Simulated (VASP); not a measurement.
Output of a VASP run:

### OSZICAR
```
       N       E                     dE             d eps       ncg     rms          rms(c)
DAV:   1     0.451447781673E+02    0.45145E+02   -0.90415E+03  5368   0.144E+03
DAV:   2    -0.220784617430E+02   -0.67223E+02   -0.63384E+02  7181   0.280E+02
DAV:   3    -0.247086392517E+02   -0.26302E+01   -0.25829E+01  6902   0.486E+01
DAV:   4    -0.247361064290E+02   -0.27467E-01   -0.27299E-01  6583   0.484E+00
DAV:   5    -0.247366820389E+02   -0.57561E-03   -0.57441E-03  7067   0.500E-01    0.485E+01
DAV:   6    -0.218062782552E+02    0.29304E+01   -0.15716E+01  6397   0.292E+01    0.402E+01
DAV:   7    -0.217462330062E+02    0.60045E-01   -0.73448E-01  6226   0.798E+00    0.262E+01
DAV:   8    -0.217358646866E+02    0.10368E-01   -0.14528E-01  6388   0.373E+00    0.677E+00
DAV:   9    -0.217236033692E+02    0.12261E-01   -0.65696E-02  6511   0.189E+00    0.153E+00
DAV:  10    -0.217232283317E+02    0.37504E-03   -0.21057E-03  6349   0.448E-01    0.415E-01
DAV:  11    -0.217232253933E+02    0.29384E-05   -0.31640E-04  6744   0.155E-01    0.454E-02
DAV:  12    -0.217232217838E+02    0.36095E-05   -0.18288E-05  6477   0.426E-02    0.464E-02
DAV:  13    -0.217232212681E+02    0.51569E-06   -0.84643E-07  6524   0.103E-02    0.217E-03
DAV:  14    -0.217232212828E+02   -0.14701E-07   -0.11760E-08  3638   0.108E-03
   1 F= -.21723221E+02 E0= -.21722841E+02  d E =-.114083E-02
```

File OUTCAR:
```
------------------------ aborting loop because EDIFF is reached ----------------------------------------
  FORCE on cell =-STRESS in cart. coord.  units (eV):
  Direction    XX          YY          ZZ          XY          YZ          ZX
  --------------------------------------------------------------------------------------
  Total        0.2790086      0.0108965      0.0108965      0.0000000      0.0000000      0.0000000
  in kB       19.1799509      0.7490620      0.7490620      0.0000000      0.0000000      0.0000000
  external PRESSURE =       6.8926916 kB  Pullay stress =       0.0000000 kB
  volume of cell :       23.31
      direct lattice vectors                 reciprocal lattice vectors
     0.000000000  2.267167237  2.267167237    -0.220539531  0.220539531  0.220539531
     2.267167237  0.000000000  2.267167237     0.220539531 -0.220539531  0.220539531
     2.267167237  2.267167237  0.000000000     0.220539531  0.220539531 -0.220539531
 POSITION                                       TOTAL-FORCE (eV/Angst)
 -----------------------------------------------------------------------------------
      0.00000      0.00000      0.00000         0.853779      0.000000      0.000000
      2.34217      2.26717      2.26717        -0.853779      0.000000      0.000000
 -----------------------------------------------------------------------------------
    total drift:                                0.000016     -0.000000     -0.000000
  FREE ENERGIE OF THE ION-ELECTRON SYSTEM (eV)
  ---------------------------------------------------
  free  energy   TOTEN  =       -21.7232212828 eV

  energy  without entropy=      -21.7220804561  energy(sigma->0) =      -21.72284101
```
(Selected blocks of OUTCAR.)

File POSCAR:
```
HfN
1
   -0.0000000000     2.2671672371     2.2671672371
    2.2671672371    -0.0000000000     2.2671672371
    2.2671672371     2.2671672371     0.0000000000
Hf N
1 1
Direct
  0.0000000000   0.0000000000   0.0000000000
  0.4834595351   0.5165404649   0.5165404649
```

**Question.** Reconstruct the remaining input files.

**Answer.** This is not unique; one that fits is the input of the run itself, PBE GGA, plane waves, VASP's PBE PAW potentials (set 64).

**INCAR**
```
ALGO=Normal
EDIFF=1E-7
ENCUT=600
GGA=PE
ISIF=2
ISMEAR=1
LASPH=T
LCHARG=F
LMAXMIX=6
LREAL=F
LWAVE=F
NELM=100
PREC=Accurate
SIGMA=0.1
SYSTEM=HfN
```

**KPOINTS**
```
Automatic mesh
0
Gamma
14 14 14
0 0 0
```

POTCAR, in this order: Hf_pv N (PBE.64 set). Program: vasp_std.

The compound is HfN in the rock salt structure. This cell was strained or had an atom moved on purpose. The electron count is odd and the run is not spin-polarised, which forces a metal.
